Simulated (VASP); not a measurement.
# MgS (I4/mmm) in VASP: a series of runs

The runs below take MgS through single point, with r2SCAN.

Everything below comes from runs of VASP 6.6.1. Logs are shortened: lines on timing, memory, paths and dates and some standing lists are left out, and cuts for length are marked.

## Step 1: The cell of the first run

The typed cell holds 4 atoms: a = 3.677 Å, b = 3.677 Å, c = 5.203 Å, α = 90.00°, β = 90.00°, γ = 90.00°.

## Step 2: Single point, r2SCAN

File INCAR:

```
SYSTEM = MgS
  PREC = Accurate
  ENCUT = 520
  EDIFF = 1E-7
  ISMEAR = 0
  SIGMA = 0.01
  LREAL = .False.
  LASPH = .True.
  NELM = 80
  ALGO = Normal
  ISIF = 2
  LWAVE = .False.
  LCHARG = .False.
  METAGGA = R2SCAN
  LMIXTAU = .True.
  NBANDS = 16
```

File KPOINTS:

```
regular mesh
0
Gamma
  6 6 4
  0 0 0
```

File POSCAR:

```
MgS
1.0
    3.6770000000      0.0000000000      0.0000000000
    0.0000000000      3.6770000000      0.0000000000
    0.0000000000      0.0000000000      5.2033366613
S Mg
2 2
Direct
    0.0000000000      0.0000000000      0.0000000000
    0.5000000000      0.5000000000      0.5000000000
    0.5000000000      0.5000000000      0.0000000000
    0.0000000000      0.0000000000      0.5000000000
```

Potentials or basis: VASP PAW PBE potentials, release 64 (S, Mg).

The run is started by

```bash
cat potpaw_PBE.64/S/POTCAR potpaw_PBE.64/Mg/POTCAR > POTCAR
mpirun -np 1 vasp_std > vasp.out
```

OUTCAR:

```text
SYSTEM = MgS
   PREC = Accurate
   ENCUT = 520
   EDIFF = 1E-7
   ISMEAR = 0
   LREAL = .False.
   LASPH = .True.
   NELM = 80
   ISIF = 2
   METAGGA = R2SCAN

 ion  position               nearest neighbor table
   1  0.000  0.000  0.000-   3 2.60   3 2.60   3 2.60   3 2.60   4 2.60   4 2.60
   2  0.500  0.500  0.500-   4 2.60   4 2.60   4 2.60   4 2.60   3 2.60   3 2.60
   3  0.500  0.500  0.000-   1 2.60   1 2.60   1 2.60   1 2.60   2 2.60   2 2.60
   4  0.000  0.000  0.500-   2 2.60   2 2.60   2 2.60   2 2.60   1 2.60   1 2.60

  LATTYP: Found a simple tetragonal cell.
 ALAT       =     3.6770000000
 C/A-ratio  =     1.4151037969

  Lattice vectors:

 A1 = (   3.6770000000,   0.0000000000,   0.0000000000)
 A2 = (   0.0000000000,   3.6770000000,   0.0000000000)
 A3 = (   0.0000000000,   0.0000000000,   5.2033366613)

Analysis of symmetry for initial positions (statically):
=====================================================================
 Subroutine PRICEL returns following result:

  LATTYP: Found a body centered tetragonal cell.
 ALAT       =     3.6770000000
 C/A-ratio  =     1.4151037969

  Lattice vectors:

 A1 = (   1.8385000000,  -1.8385000000,  -2.6016683307)
 A2 = (  -1.8385000000,   1.8385000000,  -2.6016683306)
 A3 = (   1.8385000000,   1.8385000000,   2.6016683306)

   2 primitive cells build up your supercell.

 Routine SETGRP: Setting up the symmetry group for a
 simple tetragonal supercell.

 Subroutine GETGRP returns: Found 16 space group operations
 (whereof 16 operations were pure point group operations)
 out of a pool of 16 trial point group operations.

The static configuration has the point symmetry D_4h.

Analysis of symmetry for dynamics (positions and initial velocities):
=====================================================================
 Subroutine PRICEL returns following result:

  LATTYP: Found a body centered tetragonal cell.
 ALAT       =     3.6770000000
 C/A-ratio  =     1.4151037969

  Lattice vectors:

 A1 = (   1.8385000000,  -1.8385000000,  -2.6016683307)
 A2 = (  -1.8385000000,   1.8385000000,  -2.6016683306)
 A3 = (   1.8385000000,   1.8385000000,   2.6016683306)

   2 primitive cells build up your supercell.

 Routine SETGRP: Setting up the symmetry group for a
 simple tetragonal supercell.

 Subroutine GETGRP returns: Found 16 space group operations
 (whereof 16 operations were pure point group operations)
 out of a pool of 16 trial point group operations.

The dynamic configuration has the point symmetry D_4h.

 Subroutine INISYM returns: Found 16 space group operations
 (whereof 16 operations are pure point group operations),
 and found     2 'primitive' translations

----------------------------------------------------------------------------------------

                                     Primitive cell

  volume of cell :      35.1754

  direct lattice vectors                    reciprocal lattice vectors
     1.838500000 -1.838500000 -2.601668331     0.271960838  0.000000000 -0.192184374
    -1.838500000  1.838500000 -2.601668331    -0.000000000  0.271960838 -0.192184374
     1.838500000  1.838500000  2.601668331     0.271960838  0.271960838  0.000000000

  length of vectors
     3.678157501  3.678157501  3.678157501     0.333012809  0.333012809  0.384610705

  position of ions in fractional coordinates (direct lattice)
     0.000000000  0.000000000  0.000000000
     0.500000000  0.500000000  0.000000000

  ion indices of the primitive-cell ions
   primitive index   ion index
                 1           1
                 2           4

----------------------------------------------------------------------------------------

 KPOINTS: regular mesh

Automatic generation of k-mesh.
 Grid dimensions read from file:
 generate k-points for:    6    6    4

 Generating k-lattice:

  Cartesian coordinates                     Fractional coordinates (reciprocal lattice)
     0.045326806  0.000000000  0.000000000     0.166666667  0.000000000  0.000000000
     0.000000000  0.045326806  0.000000000     0.000000000  0.166666667  0.000000000
     0.000000000  0.000000000  0.048046094     0.000000000  0.000000000  0.250000000

  Length of vectors
     0.045326806  0.045326806  0.048046094

  Shift w.r.t. Gamma in fractional coordinates (k-lattice)
     0.000000000  0.000000000  0.000000000

 Subroutine IBZKPT returns following result:
 ===========================================

 Found     30 irreducible k-points:

 Following reciprocal coordinates:
            Coordinates               Weight
  0.000000  0.000000  0.000000      1.000000
  0.166667  0.000000  0.000000      4.000000
  0.333333  0.000000  0.000000      4.000000
  0.500000  0.000000  0.000000      2.000000
  0.166667  0.166667  0.000000      4.000000
  0.333333  0.166667  0.000000      8.000000
[... 16 lines left out ...]
  0.333333  0.000000  0.500000      4.000000
  0.500000  0.000000  0.500000      2.000000
 [... further k-points ...]
   k-points           NKPTS =     30   k-points in BZ     NKDIM =     30   number of bands    NBANDS=     16
   number of dos      NEDOS =    301   number of ions     NIONS =      4
   total plane-waves  NPLWV =  31360
   dimension x,y,z NGX =    28 NGY =   28 NGZ =   40
   dimension x,y,z NGXF=    56 NGYF=   56 NGZF=   80
   ions per type =               2   2
   NGX,Y,Z   is equivalent  to a cutoff of  12.66, 12.66, 12.78 a.u.
   NGXF,Y,Z  is equivalent  to a cutoff of  25.32, 25.32, 25.56 a.u.
 SYSTEM =  MgS
   PREC   = accura    normal or accurate (medium, high low for compatibility)
   ISTART =      0    job   : 0-new  1-cont  2-samecut
   ICHARG =      2    charge: 1-file 2-atom 10-const
   ISPIN  =      1    spin polarized calculation?
   LNONCOLLINEAR =      F non collinear calculations
   LSORBIT =      F    spin-orbit coupling
   LASPH  =      T    aspherical Exc in radial PAW
   ENCUT  =  520.0 eV  38.22 Ry    6.18 a.u.   6.84  6.84  9.67*2*pi/ulx,y,z
   NELM   =     80;   NELMIN=  2; NELMDL= -5     # of ELM steps
   EDIFF  = 0.1E-06   stopping-criterion for ELM
   LREAL  =      F    real-space projection
   EDIFFG = 0.1E-05   stopping-criterion for IOM
   NSW    =      0    number of steps for IOM
   IBRION =     -1    ionic relax: 0-MD 1-quasi-New 2-CG
   NFREE  =      0    steps in history (QN), initial steepest desc. (CG)
   ISIF   =      2    stress and relaxation
   ISYM   =      2    0-nonsym 1-usesym 2-fastsym
   POTIM  = 0.5000    time-step for ionic-motion
   TEBEG  =    0.0;   TEEND  =   0.0 temperature during run
   PSTRESS=    0.0 pullay stress
   NELECT =      16.0000    total number of electrons
   NUPDOWN=      -1.0000    fix difference up-down
   EMIN   =  10.00;   EMAX   =-10.00  energy-range for DOS
   EFERMI =   0.00;   METHOD = LEGACY
   ISMEAR =     0;   SIGMA  =   0.01  broadening in eV -4-tet -1-fermi 0-gaus
   EFERMI_NEDOS =   21; number of points for ismear=-14 and -15
   IALGO  =     38    algorithm
   IMIX   =      4    mixing-type and parameters
     AMIX     =   0.40;   BMIX     =  1.00
     AMIX_MAG =   1.60;   BMIX_MAG =  1.00
  volume/ion in A,a.u.               =      17.59       118.69
  Fermi-wavevector in a.u.,A,eV,Ry     =   0.999291  1.888385 13.586526  0.998582
  Thomas-Fermi vector in A             =   2.131571
   LORBIT       =      0    0 simple, 1 ext, 2 COOP (PROOUT), +10 PAW based schemes
   METAGGA = R2SCAN    functional components
   LHFCALC =     F    Hartree Fock is set to
   AEXX    =    0.0000 exact exchange contribution
   IVDW    =     0    specifies the selected vdW correction
   LEPSILON=     F    determine dielectric tensor
   LRPA    =     F    only Hartree local field effects (RPA)
 non-spin polarized calculation
 Gauss-broadening in eV      SIGMA  =   0.01
  energy-cutoff  :      520.00
  volume of cell :       70.35
 maximum number of plane-waves:      1920
 NGX is ok and might be reduce to    28
   NGX = 13   NGY = 13   NGZ = 19

 number of electron      16.0000005 magnetization

 Free energy of the ion-electron system (eV)
  ---------------------------------------------------
  ext. energy  EPLUGINS =         0.00000000
  ---------------------------------------------------
  free energy    TOTEN  =       -31.02026685 eV

  energy without entropy =      -31.02026685  energy(sigma->0) =      -31.02026685

 E-fermi :   3.5809     XC(G=0): -10.0953

 val. band max:        3.5058523355   @ k =   0.0000   0.0000   0.0000
 cond. band min:       6.9390264698   @ k =   0.5000   0.5000   0.0000
 fundamental gap:      3.4331741343
 Fermi energy:         3.5808588342

 k-point     1 :       0.0000    0.0000    0.0000
  band No.  band energies     occupation
      1      -9.6858      2.00000
      2      -7.9655      2.00000
      3      -0.7746      2.00000
      4       1.7750      2.00000
      5       1.7750      2.00000
      6       3.5034      2.00000
[... 8 lines left out ...]
     15      14.4422      0.00000
     16      14.4513      0.00000

 k-point     2 :       0.1667    0.0000    0.0000
  band No.  band energies     occupation
      1      -9.5021      2.00000
      2      -7.9530      2.00000
      3      -0.5436      2.00000
      4       0.9108      2.00000
      5       1.9248      2.00000
      6       2.4382      2.00000
[... 8 lines left out ...]
     15      13.3023      0.00000
     16      14.2924      0.00000

 k-point     3 :       0.3333    0.0000    0.0000
  band No.  band energies     occupation
      1      -9.0123      2.00000
      2      -8.0379      2.00000
      3      -0.1505      2.00000
      4       0.1243      2.00000
      5       0.8031      2.00000
      6       2.2778      2.00000
[... 8 lines left out ...]
     15      13.1144      0.00000
     16      13.2411      0.00000
[... 362 lines left out ...]
 k-point    23 :       0.3333    0.0000    0.5000
  band No.  band energies     occupation
      1      -8.5133      2.00000
      2      -8.5133      2.00000
      3      -0.8397      2.00000
      4      -0.8397      2.00000
      5       2.7120      2.00000
      6       2.7120      2.00000
[... 8 lines left out ...]
     15      14.0367      0.00000
     16      14.0367      0.00000

 k-point    24 :       0.5000    0.0000    0.5000
  band No.  band energies     occupation
      1      -8.3502      2.00000
      2      -8.3502      2.00000
      3      -1.3791      2.00000
      4      -1.3791      2.00000
      5       2.8818      2.00000
      6       2.8818      2.00000
[... 8 lines left out ...]
     15      14.7521      0.00000
     16      14.7521      0.00000

 [... further k-points ...]
[... 5 lines left out ...]
  --------------------------------------------------------------------------------------
  -------------------------------------------------------------------------------------
  Total       -0.1504629     -0.1504629     -0.1907549      0.0000000      0.0000000      0.0000000
  in kB       -3.4266578     -3.4266578     -4.3442739      0.0000000      0.0000000      0.0000000
  external PRESSURE =      -3.7325298 kB  Pullay stress =       0.0000000 kB

 VOLUME and BASIS-vectors are now :
 -----------------------------------------------------------------------------
  energy-cutoff  :      520.00
  volume of cell :       70.35
      direct lattice vectors                 reciprocal lattice vectors
     3.677000000  0.000000000  0.000000000     0.271960838  0.000000000  0.000000000
     0.000000000  3.677000000  0.000000000     0.000000000  0.271960838  0.000000000
     0.000000000  0.000000000  5.203336661     0.000000000  0.000000000  0.192184374

 POSITION                                       TOTAL-FORCE (eV/Angst)
 -----------------------------------------------------------------------------------
      0.00000      0.00000      0.00000         0.000000      0.000000      0.000000
      1.83850      1.83850      2.60167        -0.000000     -0.000000     -0.000000
      1.83850      1.83850      0.00000         0.000000      0.000000      0.000000
      0.00000      0.00000      2.60167         0.000000      0.000000      0.000000
 -----------------------------------------------------------------------------------
    total drift:                               -0.000000      0.000000      0.000000

  FREE ENERGIE OF THE ION-ELECTRON SYSTEM (eV)
  ---------------------------------------------------
  free  energy   TOTEN  =       -31.0202668467 eV

  energy  without entropy=      -31.0202668467  energy(sigma->0) =      -31.02026685
```

It took 2.5 min on 1 thread of AMD EPYC 7R13, shared host; peak memory 0.19 GiB.

Results:

| Property | Result |
| --- | --- |
| Free energy | -31.0203 eV |
| Pressure | -0.4 GPa |
| Band gap on the k mesh | 3.43 eV |

Caveat: the PAW data sets were made with another functional, which shifts forces and pressure a little.

(Part 1 of 2 ends here.)
